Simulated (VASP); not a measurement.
All values below come from optB86b-vdW, VASP's PBE PAW potentials (set 64) (plane waves; VASP 6.6.1).

Input for VASP

POSCAR:
```
KBr
1
    0.0000000000     3.3000000000     3.3000000000
    3.3000000000     0.0000000000     3.3000000000
    3.3000000000     3.3000000000     0.0000000000
K Br
1 1
Direct
  0.0000000000   0.0000000000   0.0000000000
  0.5000000000   0.5000000000   0.5000000000
```

### KPOINTS
```
Automatic mesh
0
gamma
  6 6 6
0 0 0
```

INCAR:
```
! general
SYSTEM  =KBr
PREC    =Accurate
ENCUT   =520
LREAL   =.FALSE.
LASPH   =.TRUE.

! electronic loop
EDIFF   =1E-6   ! SCF stop (eV)
NELM    =100
ALGO    =Normal
LMAXMIX =4

! smearing
ISMEAR  =0
SIGMA   =0.05   ! width (eV)

! functional
GGA     =MK
LUSE_VDW=.TRUE.
AGGAC   =0.0
PARAM1  =0.1234
PARAM2  =1.0

! ions
IBRION  =2   ! conjugate gradients
NSW     =60
ISIF    =3
EDIFFG  =-0.01   ! ionic stop

! output
LWAVE   =.FALSE.
LCHARG  =.FALSE.
```

POTCAR, in this order: K_sv Br (PBE.64 set). Program: vasp_std.

Output of the run:

File OUTCAR:
```
 ion  position               nearest neighbor table
   1  0.000  0.000  0.000-   2 3.30   2 3.30   2 3.30   2 3.30   2 3.30   2 3.30
   2  0.500  0.500  0.500-   1 3.30   1 3.30   1 3.30   1 3.30   1 3.30   1 3.30
  LATTYP: Found a face centered cubic cell.
 ALAT       =     6.6000000000
 Subroutine PRICEL returns:
 Original cell was already a primitive cell.
 Subroutine GETGRP returns: Found 48 space group operations
The static configuration has the point symmetry O_h .
The dynamic configuration has the point symmetry O_h .
 Subroutine INISYM returns: Found 48 space group operations
 Subroutine IBZKPT returns following result:
 Found     16 irreducible k-points:

 Following reciprocal coordinates:
            Coordinates               Weight
  0.000000  0.000000  0.000000      1.000000
  0.166667  0.000000  0.000000      8.000000
  0.333333  0.000000  0.000000      8.000000
  0.500000  0.000000  0.000000      4.000000
  0.166667  0.166667  0.000000      6.000000
  0.333333  0.166667  0.000000     24.000000
  0.500000  0.166667  0.000000     24.000000
 -0.333333  0.166667  0.000000     24.000000
 -0.166667  0.166667  0.000000     12.000000
  0.333333  0.333333  0.000000      6.000000
  0.500000  0.333333  0.000000     24.000000
 -0.333333  0.333333  0.000000     12.000000
  0.500000  0.500000  0.000000      3.000000
  0.500000  0.333333  0.166667     24.000000
 -0.333333  0.333333  0.166667     24.000000
 -0.333333  0.500000  0.166667     12.000000
   k-points           NKPTS =     16   k-points in BZ     NKDIM =     16   number of bands    NBANDS=     12
   number of dos      NEDOS =    301   number of ions     NIONS =      2
   total plane-waves  NPLWV =  46656
   dimension x,y,z NGX =    36 NGY =   36 NGZ =   36
   dimension x,y,z NGXF=    72 NGYF=   72 NGZF=   72
   ions per type =               1   1
   PREC   = accura    normal or accurate (medium, high low for compatibility)
   ISTART =      0    job   : 0-new  1-cont  2-samecut
   ICHARG =      2    charge: 1-file 2-atom 10-const
   ISPIN  =      1    spin polarized calculation?
   LNONCOLLINEAR =      F non collinear calculations
   LSORBIT =      F    spin-orbit coupling
   INIWAV =      1    electr: 0-lowe 1-rand  2-diag
   ENCUT  =  520.0 eV  38.22 Ry    6.18 a.u.   8.68  8.68  8.68*2*pi/ulx,y,z
   NELM   =    100;   NELMIN=  2; NELMDL= -5     # of ELM steps
   EDIFF  = 0.1E-05   stopping-criterion for ELM
   LREAL  =      F    real-space projection
   NLSPLINE    = F    spline interpolate recip. space projectors
   LMAXMIX     =    4 max onsite mixed and CHGCAR
   VOSKOWN=      0    Vosko Wilk Nusair interpolation
   EDIFFG = -.1E-01   stopping-criterion for IOM
   NSW    =     60    number of steps for IOM
   NBLOCK =      1;   KBLOCK =     60    inner block; outer block
   IBRION =      2    ionic relax: 0-MD 1-quasi-New 2-CG
   NFREE  =      1    steps in history (QN), initial steepest desc. (CG)
   ISIF   =      3    stress and relaxation
   ISYM   =      2    0-nonsym 1-usesym 2-fastsym
   TEIN   =    0.0    initial temperature
   TEBEG  =    0.0;   TEEND  =   0.0 temperature during run
   SMASS  =  -3.00    Nose mass-parameter (am)
   PSTRESS=    0.0 pullay stress
   NELECT =      16.0000    total number of electrons
   EFERMI =   0.00;   METHOD = LEGACY
   ISMEAR =     0;   SIGMA  =   0.05  broadening in eV -4-tet -1-fermi 0-gaus
   IALGO  =     38    algorithm
   LDIAG  =      T    sub-space diagonalisation (order eigenvalues)
   IMIX   =      4    mixing-type and parameters
     AMIX     =   0.40;   BMIX     =  1.00
     AMIX_MAG =   1.60;   BMIX_MAG =  1.00
     AMIN     =   0.10
   GGA     = MK    functional components
   VOSKOWN =     0    Vosko Wilk Nusair interpolation
   LHFCALC =     F    Hartree Fock is set to
...
```

File OSZICAR:
```
       N       E                     dE             d eps       ncg     rms          rms(c)
DAV:   1     0.108531797683E+03    0.10853E+03   -0.69422E+03   384   0.117E+03
DAV:   2     0.416676739593E+01   -0.10437E+03   -0.95872E+02   452   0.268E+02
DAV:   3    -0.233107356908E+01   -0.64978E+01   -0.64517E+01   488   0.619E+01
DAV:   4    -0.257201956133E+01   -0.24095E+00   -0.24072E+00   676   0.108E+01
DAV:   5    -0.257348426190E+01   -0.14647E-02   -0.14647E-02   484   0.896E-01    0.329E+00
DAV:   6    -0.240277145968E+01    0.17071E+00   -0.28644E-01   460   0.283E+00    0.240E+00
DAV:   7    -0.239063001135E+01    0.12141E-01   -0.13042E-01   472   0.215E+00    0.111E+00
DAV:   8    -0.239819897995E+01   -0.75690E-02   -0.14742E-02   508   0.108E+00    0.135E-01
DAV:   9    -0.239858617862E+01   -0.38720E-03   -0.56348E-04   492   0.167E-01    0.830E-02
DAV:  10    -0.239899359631E+01   -0.40742E-03   -0.46371E-04   440   0.173E-01    0.208E-02
DAV:  11    -0.239899600049E+01   -0.24042E-05   -0.13890E-05   576   0.231E-02    0.528E-03
DAV:  12    -0.239899825477E+01   -0.22543E-05   -0.28978E-06   456   0.138E-02    0.495E-03
DAV:  13    -0.239899834437E+01   -0.89603E-07   -0.38273E-07   356   0.397E-03
   1 F= -.23989983E+01 E0= -.23989983E+01  d E =-.239900E+01
       N       E                     dE             d eps       ncg     rms          rms(c)
DAV:   1    -0.240528392807E+01   -0.62857E-02   -0.12740E-01   468   0.353E+00    0.474E-01
DAV:   2    -0.240067804549E+01    0.46059E-02   -0.10639E-02   500   0.957E-01    0.185E-01
DAV:   3    -0.239953814398E+01    0.11399E-02   -0.36519E-03   640   0.502E-01    0.146E-01
DAV:   4    -0.239957531901E+01   -0.37175E-04   -0.13635E-04   692   0.698E-02    0.575E-02
DAV:   5    -0.239959177474E+01   -0.16456E-04   -0.10214E-04   716   0.591E-02    0.108E-02
DAV:   6    -0.239959102222E+01    0.75252E-06   -0.18672E-06   400   0.153E-02
   2 F= -.23995910E+01 E0= -.23995910E+01  d E =-.592678E-03
       N       E                     dE             d eps       ncg     rms          rms(c)
DAV:   1    -0.240181810877E+01   -0.22263E-02   -0.47052E-02   472   0.214E+00    0.288E-01
DAV:   2    -0.240014475488E+01    0.16734E-02   -0.39339E-03   492   0.582E-01    0.111E-01
DAV:   3    -0.239973146719E+01    0.41329E-03   -0.13238E-03   640   0.303E-01    0.891E-02
DAV:   4    -0.239974739211E+01   -0.15925E-04   -0.50533E-05   708   0.413E-02    0.354E-02
DAV:   5    -0.239975525033E+01   -0.78582E-05   -0.37012E-05   720   0.359E-02    0.642E-03
DAV:   6    -0.239975496410E+01    0.28623E-06   -0.61891E-07   332   0.915E-03
   3 F= -.23997550E+01 E0= -.23997550E+01  d E =-.756620E-03
```

### OUTCAR
```
------------------------ aborting loop because EDIFF is reached ----------------------------------------
  FORCE on cell =-STRESS in cart. coord.  units (eV):
  Direction    XX          YY          ZZ          XY          YZ          ZX
  --------------------------------------------------------------------------------------
  Total       -0.0170284     -0.0170284     -0.0170284      0.0000000      0.0000000     -0.0000000
  in kB       -0.3842092     -0.3842092     -0.3842092      0.0000000      0.0000000     -0.0000000
  external PRESSURE =      -0.3842092 kB  Pullay stress =       0.0000000 kB
  volume of cell :       71.01
      direct lattice vectors                 reciprocal lattice vectors
     0.000000000  3.286715481  3.286715481    -0.152127558  0.152127558  0.152127558
     3.286715481  0.000000000  3.286715481     0.152127558 -0.152127558  0.152127558
     3.286715481  3.286715481 -0.000000000     0.152127558  0.152127558 -0.152127558
  FREE ENERGIE OF THE ION-ELECTRON SYSTEM (eV)
  ---------------------------------------------------
  free  energy   TOTEN  =        -2.3997549641 eV

  energy  without entropy=       -2.3997549641  energy(sigma->0) =       -2.39975496

 reached required accuracy - stopping structural energy minimisation
```
(Selected blocks of OUTCAR.)

### CONTCAR
```
KBr
   1.00000000000000
     0.0000000000000000    3.2867154813042996    3.2867154813042996
     3.2867154813042996    0.0000000000000000    3.2867154813042996
     3.2867154813042996    3.2867154813042996   -0.0000000000000000
  K               Br
     1     1
Direct
     0.0000000000000000    0.0000000000000000    0.0000000000000000
     0.5000000000000000    0.5000000000000000    0.5000000000000000
```

File OUTCAR:
```
 val. band max:       -1.7709303880   @ k =   0.0000   0.0000   0.0000

 cond. band min:       2.6241147102   @ k =   0.0000   0.0000   0.0000


 Fermi energy:        -1.5171010531

 k-point     1 :       0.0000    0.0000    0.0000
  band No.  band energies     occupation
      1     -29.4416      2.00000
      2     -14.0900      2.00000
      3     -12.9785      2.00000
      4     -12.9785      2.00000
      5     -12.9785      2.00000
      6      -1.7709      2.00000
      7      -1.7709      2.00000
      8      -1.7709      2.00000
      9       2.6241      0.00000
     10       5.7756      0.00000
     11       5.7756      0.00000
     12       5.7756      0.00000

 k-point     2 :       0.1667    0.0000    0.0000
  band No.  band energies     occupation
      1     -29.4400      2.00000
      2     -14.1400      2.00000
      3     -12.9800      2.00000
      4     -12.9800      2.00000
      5     -12.9105      2.00000
      6      -2.1507      2.00000
      7      -1.8631      2.00000
      8      -1.8631      2.00000
      9       3.2925      0.00000
     10       5.6385      0.00000
     11       6.1057      0.00000
     12       6.1057      0.00000

 k-point     3 :       0.3333    0.0000    0.0000
  band No.  band energies     occupation
      1     -29.4370      2.00000
      2     -14.2264      2.00000
      3     -12.9829      2.00000
      4     -12.9829      2.00000
      5     -12.7869      2.00000
      6      -2.7419      2.00000
      7      -2.0356      2.00000
      8      -2.0356      2.00000
      9       4.3951      0.00000
     10       5.9258      0.00000
     11       6.9897      0.00000
     12       6.9897      0.00000

 k-point     4 :       0.5000    0.0000    0.0000
  band No.  band energies     occupation
      1     -29.4354      2.00000
      2     -14.2647      2.00000
      3     -12.9844      2.00000
      4     -12.9844      2.00000
      5     -12.7297      2.00000
      6      -2.9888      2.00000
...
```

The compound is KBr in the rock salt structure. This run relaxes it. Symmetry was kept, so distortions that lower it aren't found.
